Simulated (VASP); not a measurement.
VASP runs on MoSi2 (MoSi2 type) share one base input (PBE GGA, plane waves, VASP's PBE PAW potentials (set 64)) and change the settings named in each case.

### INCAR
```
! general
SYSTEM =MoSi2
PREC   =Accurate
ENCUT  =400   ! plane-wave cut-off (eV)
LREAL  =.FALSE.
LASPH  =.TRUE.   ! aspherical one-centre terms

! electronic loop
EDIFF  =1E-6
NELM   =100
ALGO   =Normal
LMAXMIX=4

! smearing
ISMEAR =1   ! Methfessel-Paxton
SIGMA  =0.1   ! width (eV)

! functional
GGA    =PE

! ions
ISIF   =2

! output
LWAVE  =.FALSE.
LCHARG =.FALSE.
```

### POSCAR
```
MoSi2
1
   -1.6286880000     1.5614430000     3.8075650000
    1.6286880000    -1.5614430000     3.8075650000
    1.6286880000     1.5614430000    -3.8075650000
Si Mo
2 1
Direct
  0.6650000000   0.6650000000   0.0000000000
  0.3350000000   0.3350000000   0.0000000000
 -0.0000000000   0.0110170000   0.0110170000
```

File KPOINTS:
```
Automatic mesh
0
Gamma
12 12 12
0 0 0
```

POTCAR, in this order: Si Mo_sv (PBE.64 set). Program: vasp_std.

```json
[
 {"change": "base run", "E(σ→0) (eV/atom)": "-7.7063", "pressure (GPa)": "12.33", "−TS (eV)": "0.0002"},
 {"change": "LDAU = .TRUE., LDAUJ = 0 0, LDAUL = -1 2, LDAUTYPE = 2, LDAUU = 0 1.0", "E(σ→0) (eV/atom)": "-7.3054", "pressure (GPa)": "12.89", "−TS (eV)": "0.0001"},
 {"change": "LDAU = .TRUE., LDAUJ = 0 0, LDAUL = -1 2, LDAUTYPE = 2, LDAUU = 0 2.0", "E(σ→0) (eV/atom)": "-6.9058", "pressure (GPa)": "13.48", "−TS (eV)": "-0.0002"},
 {"change": "LDAU = .TRUE., LDAUJ = 0 0, LDAUL = -1 2, LDAUTYPE = 2, LDAUU = 0 3.0", "E(σ→0) (eV/atom)": "-6.5080", "pressure (GPa)": "14.11", "−TS (eV)": "-0.0001"},
 {"change": "LDAU = .TRUE., LDAUJ = 0 0, LDAUL = -1 2, LDAUTYPE = 2, LDAUU = 0 4.0", "E(σ→0) (eV/atom)": "-6.1121", "pressure (GPa)": "14.78", "−TS (eV)": "0.0001"},
 {"change": "LDAU = .TRUE., LDAUJ = 0 0, LDAUL = -1 2, LDAUTYPE = 2, LDAUU = 0 5.0", "E(σ→0) (eV/atom)": "-5.7184", "pressure (GPa)": "15.50", "−TS (eV)": "0.0001"},
 {"change": "LDAU = .TRUE., LDAUJ = 0 0, LDAUL = -1 2, LDAUTYPE = 2, LDAUU = 0 6.0", "E(σ→0) (eV/atom)": "-5.3271", "pressure (GPa)": "16.27", "−TS (eV)": "0.0001"},
 {"change": "LDAU = .TRUE., LDAUJ = 0 0, LDAUL = -1 2, LDAUTYPE = 2, LDAUU = 0 8.0", "E(σ→0) (eV/atom)": "-4.5532", "pressure (GPa)": "?", "−TS (eV)": "0.0000"},
 {"change": "LDAU = .TRUE., LDAUJ = 0 0, LDAUL = -1 2, LDAUTYPE = 2, LDAUU = 0 5.0, LMAXMIX = 2", "E(σ→0) (eV/atom)": "-5.7184", "pressure (GPa)": "15.49", "−TS (eV)": "0.0001"}
]
```

Question: Which pressure belongs in the gap?

Answer: 
- LDAU = .TRUE., LDAUJ = 0 0, LDAUL = -1 2, LDAUTYPE = 2, LDAUU = 0 8.0, pressure (GPa): 18.03

Energies of different potentials or functionals have different zeros.

Left out are runs that ran out of time, are held back, or changed the cell or the kind of run, fixed moments of cells without a moment, rows past the twelfth, gaps on odd meshes and pressures of charged cells.

The compound is MoSi2 in a distorted MoSi2 type structure: the tetragonal cell is strained to an orthorhombic one (Imm2) and the Mo atom is shifted off its ideal site. The cell was not relaxed at this level, forces remain on its atoms.
